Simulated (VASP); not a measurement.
Method: PBE GGA, VASP's PBE PAW potentials (set 64) (plane waves; VASP).

The input files of a VASP run:

### INCAR
```
# general
SYSTEM=MgO(110) slab
PREC  =Normal
ENCUT =450   # plane-wave cut-off (eV)
LREAL =.False.   # projection in real space or not
LASPH =.True.   # aspherical one-centre terms

# electronic loop
EDIFF =1E-6   # SCF stop (eV)
NELM  =100   # most electronic steps
NELMIN=4
ALGO  =Normal   # blocked Davidson

# smearing
ISMEAR=0   # Gaussian
SIGMA =0.05   # width (eV)

# functional
GGA   =PE

# output
LWAVE =.False.
LCHARG=.False.
LORBIT=11
LVHAR =.True.

# other
LDIPOL=.True.
IDIPOL=3
DIPOL =0.5 0.5 0.5
```

**POSCAR**
```
MgO(110) slab
1.0
  3.0030462020   0.0000000000   0.0000000000
  0.0000000000   4.2469480236   0.0000000000
  0.0000000000   0.0000000000  27.1438265800
Mg O
8 8
direct
  0.0000000000   0.0000000000   0.3108791741
  0.5000000000   0.5000000000   0.3582464614
  0.0000000000   0.0000000000   0.4178222039
  0.5000000000   0.5000000000   0.4715756117
  0.0000000000   0.0000000000   0.5284243883
  0.5000000000   0.5000000000   0.5821777961
  0.0000000000   0.0000000000   0.6417535386
  0.5000000000   0.5000000000   0.6891208259
  0.5000000000   0.0000000000   0.3605267282
  0.0000000000   0.5000000000   0.3074426364
  0.5000000000   0.0000000000   0.4721449231
  0.0000000000   0.5000000000   0.4169214637
  0.5000000000   0.0000000000   0.5830785363
  0.0000000000   0.5000000000   0.5278550769
  0.5000000000   0.0000000000   0.6925573636
  0.0000000000   0.5000000000   0.6394732718
```

### KPOINTS
```
Automatic mesh
0
Gamma
7 5 1
0 0 0
```

POTCAR, in this order: Mg O (PBE.64 set). Program: vasp_std. Read from the step before: WAVECAR.

**Question.** What does the run give for the energy per atom (σ→0), band gap (on the k-mesh)?

**Answer.** 
| Item | Result |
|---|---|
| energy per atom (σ→0) | -5.743 eV/atom |
| band gap (on the k-mesh) | 2.07 eV |

OSZICAR:
```
       N       E                     dE             d eps       ncg     rms          rms(c)
DAV:   1    -0.918844828031E+02   -0.91884E+02   -0.28827E-05  1051   0.254E-02    0.977E-03
DAV:   2    -0.918844806326E+02    0.21704E-05   -0.13205E-05  1131   0.218E-02    0.154E-03
DAV:   3    -0.918844807041E+02   -0.71529E-07   -0.15789E-06   808   0.713E-03    0.865E-04
DAV:   4    -0.918844806902E+02    0.13948E-07   -0.19464E-07   752   0.292E-03
   1 F= -.91884481E+02 E0= -.91884481E+02  d E =-.130964E-14
```

The cell is a thin slab with vacuum, built from MgO (rock salt): (110) face.
